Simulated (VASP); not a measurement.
OSZICAR of a VASP run on Os (hcp):

OSZICAR:
```
       N       E                     dE             d eps       ncg     rms          rms(c)
DAV:   1     0.981172276206E+02    0.98117E+02   -0.76260E+03  3240   0.124E+03
DAV:   2    -0.201431603656E+02   -0.11826E+03   -0.10656E+03  3452   0.387E+02
DAV:   3    -0.266969938569E+02   -0.65538E+01   -0.60429E+01  3864   0.757E+01
DAV:   4    -0.268484931664E+02   -0.15150E+00   -0.14952E+00  3412   0.114E+01
DAV:   5    -0.268501499750E+02   -0.16568E-02   -0.16560E-02  3840   0.992E-01    0.359E+01
DAV:   6    -0.256478555265E+02    0.12023E+01   -0.12765E+00  3504   0.106E+01    0.164E+01
DAV:   7    -0.253027419954E+02    0.34511E+00   -0.83306E-01  3636   0.840E+00    0.885E-01
DAV:   8    -0.252935232122E+02    0.92188E-02   -0.85169E-03  3296   0.783E-01    0.240E-01
DAV:   9    -0.252924343329E+02    0.10889E-02   -0.11713E-03  3604   0.398E-01    0.557E-02
DAV:  10    -0.252924459025E+02   -0.11570E-04   -0.17879E-05  3688   0.345E-02    0.111E-02
DAV:  11    -0.252924376801E+02    0.82223E-05   -0.28020E-06  3200   0.214E-02    0.117E-03
DAV:  12    -0.252924376489E+02    0.31248E-07   -0.65684E-08  1688   0.259E-03
   1 F= -.23614767E+02 E0= -.23615068E+02  d E =-.236148E+02
```

Q: Which electronic solver shows in the log?

A: It is blocked Davidson (ALGO = Normal, or the opening steps of other solvers). The INCAR had ALGO = Normal.

Q: Can the final energy be trusted as converged?

A: Self-consistency was reached. It stopped with EDIFF = 1E-6, NELM = 100, NSW = 40 and EDIFFG = -0.02 after 1 ionic step (LDA (Ceperley-Alder, Perdew-Zunger), plane waves, VASP's LDA PAW potentials (set 64)).

The compound is Os in the hcp structure. This run itself relaxes it under an external pressure of 10 GPa (PSTRESS = 100), so F and E0 in the last line include the pV term and are enthalpies, unlike the energies in the DAV lines.
